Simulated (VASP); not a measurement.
Enthalpies of SrTe started in several structure types, each of which keeps its space group, in meV/atom over the rock salt form. All values below come from PBEsol GGA, VASP's PBE PAW potentials (set 64) (plane waves; VASP 6.6.1).

```
P (GPa)  rock salt  zinc blende  CsCl type
-------  ---------  -----------  ---------
0                0          341        212
5                0          710        109
10               0         1004         20
20               0         1481       -138
30               0         1875       -274
45               0         2374       -451
```

Problem. Which of these forms is stable at each pressure?

Solution. The rock salt form is lowest at zero pressure; CsCl type takes over from rock salt near 11 GPa (by linear interpolation, static lattice, among these forms alone).

Structures that changed their space group on the way, and pressures that one of them lacks, are left out.
